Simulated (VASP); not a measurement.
Wanted: the native input for a VASP 6.6.1 run.

| Item | Value |
| --- | --- |
| Task | single point |
| Functional | r2SCAN |
| Potentials or basis | VASP PAW PBE potentials, release 64 (K_sv, Al, S) |
| Cutoff | 520 eV |
| k mesh | 6 × 6 × 6 |
| Occupations | fermi-dirac, width 0.05 eV |
| Spin | no spin polarisation |
| Dipole correction | no |
| Further INCAR settings | ALGO = Normal; EDIFF = 1e-07; NBANDS = 23 |

The system is KAlS3.

```
CELL_PARAMETERS angstrom
4.70453 0.00000 0.00000
0.00000 4.70453 0.00000
0.00000 0.00000 4.70453
ATOMIC_POSITIONS crystal
K 0.00000 0.00000 0.00000
Al 0.50000 0.50000 0.50000
S 0.50000 0.50000 0.00000
S 0.00000 0.50000 0.50000
S 0.50000 0.00000 0.50000
```

The input as run:

POSCAR

```
KAlS3
1.0
    4.7045340135      0.0000000000      0.0000000000
    0.0000000000      4.7045340135      0.0000000000
    0.0000000000      0.0000000000      4.7045340135
K Al S
1 1 3
Direct
    0.0000000000      0.0000000000      0.0000000000
    0.5000000000      0.5000000000      0.5000000000
    0.5000000000      0.5000000000      0.0000000000
    0.0000000000      0.5000000000      0.5000000000
    0.5000000000      0.0000000000      0.5000000000
```

INCAR.step1

```
PREC = Accurate ; ENCUT = 520
ISMEAR = -1 ; SIGMA = 0.05
LREAL = False ; LASPH = True
NELM = 60 ; NBANDS = 23
GGA = PE ; ALGO = Normal
EDIFF = 1E-4 ; LWAVE = True
LCHARG = False
```

INCAR.step2

```
PREC = Accurate ; ENCUT = 520
EDIFF = 1E-7 ; ISMEAR = -1
SIGMA = 0.05 ; LREAL = False
LASPH = True ; NELM = 60
ALGO = Normal ; ISIF = 2
LWAVE = False ; LCHARG = False
METAGGA = R2SCAN ; LMIXTAU = True
NBANDS = 23 ; ISTART = 1
```

KPOINTS

```
regular mesh
0
Gamma
  6 6 6
```

Potentials or basis: VASP PAW PBE potentials, release 64 (K_sv, Al, S).

Launch:

```console
$ cat potpaw_PBE.64/K_sv/POTCAR potpaw_PBE.64/Al/POTCAR potpaw_PBE.64/S/POTCAR > POTCAR
$ cp INCAR.step1 INCAR
$ mpirun -np 1 vasp_std > vasp.out
$ cp INCAR.step2 INCAR
$ mpirun -np 1 vasp_std > vasp.out
```

It gave:

```yaml
Pressure: 1.1 GPa
Band_gap_on_the_k_mesh: zero (band 15 reaches 3.89 eV, above the bottom of band 16 at 2.60 eV)
```

Caveat: the PAW data sets were made with another functional, which shifts forces and pressure a little.

Wall time 2.2 min on 1 thread of Intel(R) Xeon(R) Platinum 8259CL CPU @ 2.50GHz (Skylake/Cascade Lake), on a shared host, peak memory 0.23 GiB.
